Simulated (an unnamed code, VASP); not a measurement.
## Cross-check of Fe (Fe wire along [111], 24 atoms a period) between VASP and the unnamed code

Wanted: the spread between two codes on one cell, functional and k mesh. Of the first pair: The structure shown is the start of the unnamed-code relaxation below; VASP solves that cell, so the two are compared at the walk's first step.

Program: the unnamed code. Level of theory: plane waves, with VASP 6.6.1 beside it; PBE. Results are calculated unless marked as measured.

## (1) Starting point

The cell holds 24 atoms: 24 Fe. Its edges and angles: a = 16.806 Å, b = 17.198 Å, c = 2.451 Å, α = 90.0°, β = 90.0°, γ = 90.0°. Vacuum lies along a and b. The structure's axis is c.

## (2) the unnamed code: relaxation, PBE

The unnamed code runs on its PAW soft_1 files.

The two programs are compared at the cell with which this relaxation starts, whose forces are those of its first step.

input.yaml

```yaml
crystal:
  lattice:
    - [16.806, 0.0, 0.0]
    - [0.0, 17.198, 0.0]
    - [0.0, 0.0, 2.4508518927]
  atoms:
    - { symbol: Fe, position: [0.321379995, 0.264876303, 0.0], spin: 2.4 }
    - { symbol: Fe, position: [0.44045129, 0.466412993, 0.0], spin: 2.4 }
    - { symbol: Fe, position: [0.559522586, 0.264876303, 0.0], spin: 2.4 }
    - { symbol: Fe, position: [0.678593881, 0.466412993, 0.0], spin: 2.4 }
    - { symbol: Fe, position: [0.797665176, 0.667949682, 0.0], spin: 2.4 }
    - { symbol: Fe, position: [0.202308699, 0.600770786, 0.333333333], spin: 2.4 }
    - { symbol: Fe, position: [0.321379995, 0.399234096, 0.333333333], spin: 2.4 }
    - { symbol: Fe, position: [0.44045129, 0.197697407, 0.333333333], spin: 2.4 }
    - { symbol: Fe, position: [0.44045129, 0.600770786, 0.333333333], spin: 2.4 }
    - { symbol: Fe, position: [0.559522586, 0.399234096, 0.333333333], spin: 2.4 }
    - { symbol: Fe, position: [0.559522586, 0.802307475, 0.333333333], spin: 2.4 }
    - { symbol: Fe, position: [0.678593881, 0.600770786, 0.333333333], spin: 2.4 }
    - { symbol: Fe, position: [0.797665176, 0.399234096, 0.333333333], spin: 2.4 }
    - { symbol: Fe, position: [0.202308699, 0.3320552, 0.666666667], spin: 2.4 }
    - { symbol: Fe, position: [0.321379995, 0.533591889, 0.666666667], spin: 2.4 }
    - { symbol: Fe, position: [0.44045129, 0.3320552, 0.666666667], spin: 2.4 }
    - { symbol: Fe, position: [0.44045129, 0.735128579, 0.666666667], spin: 2.4 }
    - { symbol: Fe, position: [0.559522586, 0.533591889, 0.666666667], spin: 2.4 }
    - { symbol: Fe, position: [0.678593881, 0.3320552, 0.666666667], spin: 2.4 }
    - { symbol: Fe, position: [0.678593881, 0.735128579, 0.666666667], spin: 2.4 }
    - { symbol: Fe, position: [0.797665176, 0.533591889, 0.666666667], spin: 2.4 }
    - { symbol: Fe, position: [0.202308699, 0.466412993, 0.0], spin: 2.4 }
    - { symbol: Fe, position: [0.321379995, 0.667949682, 0.0], spin: 2.4 }
    - { symbol: Fe, position: [0.559522586, 0.667949682, 0.0], spin: 2.4 }
magnetization:
  spin_polarized: true
kpoints:
  mp_grid: { grid: [1, 1, 33] }
scf:
  occupations: { method: fermi_dirac, width: 0.05 }
hamiltonian:
  xc: pbe
  pseudopotentials: { kind: paw, paw: { folder: soft_1 } }
relax:
  cell: { fix: [a, b, alpha, beta, gamma] }
  max_steps: 45
  f_tol: 0.03
```

Command:

```sh
$ dft run input.yaml --threads 4 --pin off --max-ram 16384MiB --backend cpu --events-out ev --progress --plain --runs-dir out
```

Numbers of over 12 decimals in the logs are rounded to 6 here.

The log of the run:

```text
Engine: dft, aarch64-unknown-linux-gnu
Pseudopotentials: kind: paw
Pseudopotential: Fe, paw, valence charge 16, recommended cutoff 420 eV (normal), soft_1/Fe.paw
Functional definition: PBE
  parameter kappa = 0.804
  parameter beta = 0.066725
  exchange = pbe_x(kappa = kappa, mu = beta*pi^2/3)
  correlation = pbe_c(beta = beta)
Crystal: 24 atoms, lattice volume = 708.369 Å³
Basis set: ecut = 420 eV, 13745 PW (Γ), exchange–correlation on 240×240×36 points (8 copies of the dense FFT grid, shifted against one another)
Bands: 265, of which v1, the nominal top of the filled ones, is band 192 counted from 1 (191 counted from 0)
Symmetry: 2 space group operations
Space group: P-1 (ITA 2), of the structure as read, at distance tolerance 8.9e-5 Å
Magnetic group: BNS 2.4 (UNI 4), of the structure as read, at distance tolerance 8.9e-5 Å
k-points: 17 of 33
Non-local potential: Fe, projectors of the file, l = 0: 3, l = 1: 2, l = 2: 3, l = 3: 1
PAW form: soft (Blöchl's): semilocal exchange-correlation on the pseudo side does not see the compensation charge
PAW one-centre angular grid: Fe, 590 points (default); XC on 64 Gauss nodes
Initial density: superposition of atomic densities (neutral atoms: chi_scale 0, normalization atom)
Starting moments: Σ|m| = 57.6 μB on 24 of 24 sites
Initial wavefunctions: pseudopotential atomic-orbital guess
Functional: x = pbe(κ = 0.804, μ = 0.219515), c = pbe(β = 0.066725)
SCF iter   1: F=—  HF=-107509.958706 eV  |F-HF|=—  |Δ(HF+E_count)|=         —  Δρ=4.62e-2 (↑1.69e-2 ↓4.62e-2)  dr2=7.43e1  dr2_m=3.92e0  M=57.986 μB ∫|m|=58.459 μB  β_m=0.30  ethr=3.10e-3  ⟨swp⟩=7.7  Hψ=40154  notcnv=0  defer=592
Mixer restart at iter 1: flushing history
preconditioner: auto → LDOS  [metal: Δε(μ)=0.002 eV  Ē_g=6.138 eV  σ=0.050 eV  W_gap=0.01  n_scr=140 (ndim 8)  ℏωp=19.3 eV  f_vac=0.507  D(μ)=34.74/eV (n_scr^D=308)]
spin=Collinear: LDOS preconditioning applied to the charge; magnetization (m = ρ↑ − ρ↓) channel mixes plain (no charge-response kernel on spin).
SCF iter   2: F=—  HF=-107500.922313 eV  |F-HF|=—  |Δ(HF+E_count)|=    9.04e0  Δρ=2.65e-2 (↑2.65e-2 ↓2.27e-2)  dr2=1.07e1  dr2_m=3.23e0  M=59.098 μB ∫|m|=59.932 μB  β_m=0.35  ethr=3.10e-3  ⟨swp⟩=3.0  Hψ=16011  notcnv=0  defer=1153
SCF iter   3: F=—  HF=-107509.615804 eV  |F-HF|=—  |Δ(HF+E_count)|=    8.69e0  Δρ=1.48e-2 (↑1.34e-2 ↓1.48e-2)  dr2=9.35e-1  dr2_m=1.19e0  M=59.066 μB ∫|m|=60.275 μB  β_m=0.45  ethr=2.78e-3  ⟨swp⟩=3.0  Hψ=14510  notcnv=0  defer=1166
SCF iter   4: F=—  HF=-107514.981108 eV  |F-HF|=—  |Δ(HF+E_count)|=    5.37e0  Δρ=1.01e-2 (↑1.01e-2 ↓6.53e-3)  dr2=3.09e-1  dr2_m=4.18e-1  M=59.846 μB ∫|m|=61.572 μB  β_m=0.73  ethr=2.44e-4  ⟨swp⟩=3.6  Hψ=17164  notcnv=0  defer=1163
SCF iter   5: F=—  HF=-107516.621863 eV  |F-HF|=—  |Δ(HF+E_count)|=    1.64e0  Δρ=5.31e-3 (↑5.31e-3 ↓3.86e-3)  dr2=6.40e-1  dr2_m=7.15e-2  M=61.242 μB ∫|m|=63.476 μB  β_m=0.69  ethr=8.05e-5  ⟨swp⟩=3.1  Hψ=18879  notcnv=0  defer=1162
SCF iter   6: F=—  HF=-107516.546674 eV  |F-HF|=—  |Δ(HF+E_count)|=   7.52e-2  Δρ=2.61e-3 (↑2.56e-3 ↓2.61e-3)  dr2=1.55e-1  dr2_m=2.00e-2  M=61.537 μB ∫|m|=63.879 μB  β_m=0.71  ethr=8.05e-5  ⟨swp⟩=2.1  Hψ=16602  notcnv=0  defer=1166
SCF iter   7: F=—  HF=-107516.611967 eV  |F-HF|=—  |Δ(HF+E_count)|=         —  Δρ=3.78e-3 (↑3.78e-3 ↓2.35e-3)  dr2=6.65e-2  dr2_m=5.48e-2  M=62.162 μB ∫|m|=64.500 μB  β_m=0.71  ethr=4.03e-5  ⟨swp⟩=2.0  Hψ=16136  notcnv=0  defer=1166
SCF iter   8: F=—  HF=-107516.586082 eV  |F-HF|=—  |Δ(HF+E_count)|=   2.59e-2  Δρ=2.12e-3 (↑2.12e-3 ↓9.75e-4)  dr2=5.17e-2  dr2_m=1.21e-2  M=62.137 μB ∫|m|=64.563 μB  β_m=0.76  ethr=1.73e-5  ⟨swp⟩=2.8  Hψ=16086  notcnv=0  defer=1166
SCF iter   9: F=—  HF=-107516.598772 eV  |F-HF|=—  |Δ(HF+E_count)|=   1.27e-2  Δρ=4.08e-4 (↑3.76e-4 ↓4.08e-4)  dr2=6.07e-3  dr2_m=3.95e-4  M=62.224 μB ∫|m|=64.603 μB  β_m=0.73  ethr=1.35e-5  ⟨swp⟩=1.9  Hψ=12565  notcnv=0  defer=1170
[...]
SCF iter  11: F=—  HF=-107516.599487 eV  |F-HF|=—  |Δ(HF+E_count)|=   2.01e-4  Δρ=1.57e-4 (↑1.57e-4 ↓1.13e-4)  dr2=5.21e-4  dr2_m=2.32e-5  M=62.273 μB ∫|m|=64.652 μB  β_m=0.64  ethr=2.48e-7  ⟨swp⟩=3.3  Hψ=17140  notcnv=0  defer=1173
SCF iter  12: F=—  HF=-107516.599337 eV  |F-HF|=—  |Δ(HF+E_count)|=   1.51e-4  Δρ=5.90e-5 (↑5.90e-5 ↓4.24e-5)  dr2=5.04e-5  dr2_m=5.55e-6  M=62.278 μB ∫|m|=64.658 μB  β_m=0.68  ethr=1.36e-7  ⟨swp⟩=2.0  Hψ=12356  notcnv=0  defer=1171
SCF iter  13: F=—  HF=-107516.599327 eV  |F-HF|=—  |Δ(HF+E_count)|=   9.90e-6  Δρ=6.29e-5 (↑6.29e-5 ↓1.72e-5)  dr2=2.05e-5  dr2_m=7.75e-6  M=62.285 μB ∫|m|=64.664 μB  β_m=0.57  ethr=1.31e-8  ⟨swp⟩=2.8  Hψ=16240  notcnv=0  defer=1175
[...]
preconditioner: auto → LDOS  [metal: Δε(μ)=0.004 eV  Ē_g=5.809 eV  σ=0.050 eV  W_gap=0.02  n_scr=68 (ndim 8)  ℏωp=19.4 eV  f_vac=0.531  D(μ)=27.48/eV (n_scr^D=178)]
spin=Collinear: LDOS preconditioning applied to the charge; magnetization (m = ρ↑ − ρ↓) channel mixes plain (no charge-response kernel on spin).
SCF iter   2: F=—  HF=-107516.745203 eV  |F-HF|=—  |Δ(HF+E_count)|=   1.55e-4  Δρ=1.35e-6 (↑1.21e-6 ↓1.35e-6)  dr2=2.94e-7  dr2_m=1.68e-9  M=61.743 μB ∫|m|=64.015 μB  β_m=0.53  ethr=1.62e-10  ⟨swp⟩=3.9  Hψ=21873  notcnv=0
[...]
SCF 5 converged in 8 iterations: F = -107516.745204 eV  dr2 = 5.15e-11
relax step   5: F+E_penalty+E_count = -107516.74520350 eV  Δ(F+E_penalty+E_count) = +7.606e-4 eV  max|allowed force component| = 4.976e-3 eV/Å  Δτ_max = 0.0000 Å  P = -0.012 GPa  Ω = 706.910 Å³  fix = [a, b, alpha, beta, gamma]  reactions: a -0.031, b -0.003 GPa; alpha +0.001, beta -0.003, gamma +0.000 GPa/rad  stress off target by 3.76e-3 GPa on what of the cell is left free  SCF on the basis re-selected at this cell (its energy is not comparable with the rows above)  (8 SCF iters)
basis re-selected at this cell: Δ(F+E_penalty+E_count) = +7.606e-4 eV, ΔP = +0.001 GPa vs the last step (what re-selecting the basis moved, of the pressure what is left beyond the Pulay correction that the steps carried, after the strain that the cell walked since its last selection, with what the two solves' SCF thresholds leave and, on support functions, any second-order correction that the steps lacked; it is no m [...]
SCF converged after 8 iterations
Magnetization: 61.7431 μB (222.8716 up, 161.1284 down)
Absolute magnetization: 64.0193 μB (∫|ρ↑−ρ↓|, with the PAW one-centre terms)
Spin contamination: 1.0535 ħ² per cell (⟨S²⟩ above its minimum at these occupations)
Per-site moments (μB) at R_I (Å): [(2.674163, 1.008895), (2.182007, 0.993724), (2.646974, 1.007736), (2.364428, 0.976562), (2.687585, 0.975638), (2.686913, 0.976562), (2.389642, 0.975638), (2.689491, 0.977156), (2.327523, 1.008895), (2.327523, 1.008895), (2.689491, 0.977156), (2.389642, 0.975638), (2.686913, 0.976562), (2.687585, 0.975638), (2.364428, 0.976562), (2.368833, 0.977156), (2.646974, 1.007736), (2.182007, 0.993724), (2.646966, 1.008272), (2.674163, 1.008895), (2.673293, 1.008895), (2.673293, 1.008895), (2.646966, 1.008272), (2.368833, 0.977156)]
Free energy (F): -107516.745204 eV
Harris-Foulkes:  -107516.745204 eV  (|F-HF|=3.20e-10)
Internal energy: -107516.519097 eV  (E = F + TS)
E sigma→0 (E₀):  -107516.632150 eV
Entropy (-TS):   -0.226107 eV (-9.421 meV/atom)
Fermi energy:    4.635240 eV
--- Per-component energies (eV) ---
  E_band       = -10392.254328
  E_kinetic    = 7914.003527
  E_local      = -380978.102897  (includes V_loc(G=0)·N_el)
  E_nonlocal   = 7004.806833
  E_hartree    = 183458.215875
  E_xc         = -2631.028584
  E_vxc        = -3377.495331  (∫ρ·V_xc dr)
  E_paw        = -33206.046497  (= ΣΔE_a)
  E_vpaw       = -7871.872905  (= ΣTr[D̂ρ^β])
  E_aug_tail   = -0.024678  (compensation charges beyond the density's cutoff)
  E_ewald      = 110921.657326
  E_smearing   = -0.226107  (= −TS)
  E_closure    = -0.000000  (closes the sum)
  Σ components = -107516.745204   (vs F -107516.745204, Δ=0.00e0)
--- Forces (eV/Å), atoms counted from 1 ---
  atom   1  Fe     0.00217276     0.00250267    -0.00040231
  atom   2  Fe    -0.00206119    -0.00118534     0.00142664
  atom   3  Fe     0.00062390     0.00257531     0.00136809
  atom   4  Fe     0.00223798    -0.00194899     0.00324802
  atom   5  Fe     0.00144317     0.00083399     0.00497551
  atom   6  Fe    -0.00213345    -0.00056394     0.00315907
  atom   7  Fe    -0.00256424    -0.00151943     0.00452851
  atom   8  Fe    -0.00142494    -0.00164795     0.00317019
  atom   9  Fe    -0.00070022     0.00144368     0.00005674
  atom  10  Fe     0.00070022    -0.00144368    -0.00005674
  atom  11  Fe     0.00142494     0.00164795    -0.00317019
  atom  12  Fe     0.00256424     0.00151943    -0.00452851
  atom  13  Fe     0.00213345     0.00056394    -0.00315907
  atom  14  Fe    -0.00144317    -0.00083399    -0.00497551
  atom  15  Fe    -0.00223798     0.00194899    -0.00324802
  atom  16  Fe     0.00064990    -0.00291399    -0.00325554
  atom  17  Fe    -0.00062390    -0.00257531    -0.00136809
  atom  18  Fe     0.00206119     0.00118534    -0.00142664
  atom  19  Fe    -0.00252713     0.00084968    -0.00132112
  atom  20  Fe    -0.00217276    -0.00250267     0.00040231
  atom  21  Fe    -0.00316787    -0.00060585     0.00042076
  atom  22  Fe     0.00316787     0.00060585    -0.00042076
  atom  23  Fe     0.00252713    -0.00084968     0.00132112
  atom  24  Fe    -0.00064990     0.00291399     0.00325554
  max |Σ_I F_I| component: 5.42e-19 eV/Å
--- Stress (GPa, compression-positive) ---
       -0.030683      -0.000063       0.003160
       -0.000063      -0.002643      -0.000880
        0.003160      -0.000880      -0.003758
  P = ⅓ Tr σ = -0.0124 GPa (-0.124 kbar)
--- Relaxed structure (4 steps of the walk, 4 accepted, 1 SCFs on fresh bases) ---
  F+E_penalty+E_count = -107516.74520350 eV   max|allowed force component| = 4.976e-3 eV/Å   (the final SCF, on the basis selected at the relaxed cell)
  cell:  # Å, volume = 706.9101 Å³
    - [16.806, 0, 0]
    - [0, 17.198, 0]
    - [0, 0, 2.445805]
  atoms:
    - { symbol: Fe, position: [0.322069, 0.264589, 0.00795907] }
    - { symbol: Fe, position: [0.441766, 0.467186, 0.00436458] }
    - { symbol: Fe, position: [0.560846, 0.263281, 0.011913] }
    - { symbol: Fe, position: [0.677964, 0.465658, -0.015532] }
    - { symbol: Fe, position: [0.793008, 0.665325, 0.027524] }
    - { symbol: Fe, position: [0.206046, 0.599573, 0.379531] }
    - { symbol: Fe, position: [0.322613, 0.399959, 0.334259] }
    - { symbol: Fe, position: [0.441377, 0.201429, 0.378872] }
    - { symbol: Fe, position: [0.439848, 0.601766, 0.333641] }
    - { symbol: Fe, position: [0.560126, 0.398234, 0.333026] }
    - { symbol: Fe, position: [0.558596, 0.798571, 0.287795] }
    - { symbol: Fe, position: [0.677361, 0.600041, 0.332407] }
    - { symbol: Fe, position: [0.793928, 0.400427, 0.287136] }
    - { symbol: Fe, position: [0.206965, 0.334675, 0.639143] }
    - { symbol: Fe, position: [0.322010, 0.534342, 0.682198] }
    - { symbol: Fe, position: [0.441456, 0.332260, 0.681789] }
    - { symbol: Fe, position: [0.439128, 0.736719, 0.654754] }
    - { symbol: Fe, position: [0.558208, 0.532814, 0.662302] }
    - { symbol: Fe, position: [0.679317, 0.330165, 0.653827] }
    - { symbol: Fe, position: [0.677905, 0.735411, 0.658708] }
    - { symbol: Fe, position: [0.797700, 0.532926, 0.658471] }
    - { symbol: Fe, position: [0.202273, 0.467074, 0.00819578] }
    - { symbol: Fe, position: [0.320657, 0.669835, 0.012839] }
    - { symbol: Fe, position: [0.558518, 0.667740, -0.015123] }
```

The job ended after 22 min (4 threads of Arm Neoverse V2, shared host; peak memory 6.3 GiB).

[end of part 1 of 3]

[Lines on the potential files, build, host, timing and source positions are cut from VASP's logs without a mark.]

[Logs are printed without paths, hosts, clocks, repeated set-up lines and the standing remarks that a program may print on its own settings, such as how far it seeks lower states.]

[Hosts, paths, dates, database ids (printed as entryN), source tags and the programs' standing remarks are cut or masked in the printed files.]

[VASP runs that did not converge can be left out without a line of their own.]
